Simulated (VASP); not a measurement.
Method: revPBE GGA, VASP's PBE PAW potentials (set 64) (plane waves; VASP).

VASP input:

**INCAR**
```
SYSTEM = CdI2
PREC = Accurate
ENCUT = 300
EDIFF = 1E-6
NELM = 100
ALGO = Normal
LREAL = .FALSE.
LASPH = .TRUE.
ISMEAR = -1
SIGMA = 0.02
GGA = RE
LMAXMIX = 4
LWAVE = .FALSE.
LCHARG = .FALSE.
ISIF = 2
NEDOS = 601
LORBIT = 11
```

KPOINTS:
```
Automatic mesh
0
Gamma
8 8 2
0 0 0
```

### POSCAR
```
CdI2
1
    4.3505230000     0.0000000000     0.0000000000
   -2.1752620000     3.7676640000     0.0000000000
    0.0000000000     0.0000000000    29.5435950000
Cd I
4 8
Direct
  0.0000000000   0.0000000000   0.0000000000
  0.6666670000   0.3333330000   0.7499500000
  0.3333330000   0.6666670000   0.2500500000
  0.0000000000   0.0000000000   0.5000000000
  0.0000000000   0.0000000000   0.3091700000
  0.0000000000   0.0000000000   0.6908300000
  0.6666670000   0.3333330000   0.4411000000
  0.3333330000   0.6666670000   0.5589000000
  0.3333330000   0.6666670000   0.8091300000
  0.6666670000   0.3333330000   0.1908700000
  0.6666670000   0.3333330000   0.9411000000
  0.3333330000   0.6666670000   0.0589000000
```

POTCAR, in this order: Cd I (PBE.64 set). Program: vasp_std.

Problem. What will the output report for the number of irreducible k-points (NKPTS), largest plane-wave count, number of space-group operations, FFT grid (NGX, NGY, NGZ)?

Solution. 
```
Quantity                                       Result
--------------------------------------  -------------
number of irreducible k-points (NKPTS)             20
largest plane-wave count                         5746
number of space-group operations                   12
FFT grid (NGX, NGY, NGZ)                28 × 28 × 168
```

The structure comes from a computed database's CdI2 entry; how it stands against other phases isn't given here. The cell was not relaxed at this level. The run is one of a series of settings (NEDOS = 601, KPOINTS 8×8×2 Γ-centred mesh against the base run), some of them coarse on purpose.
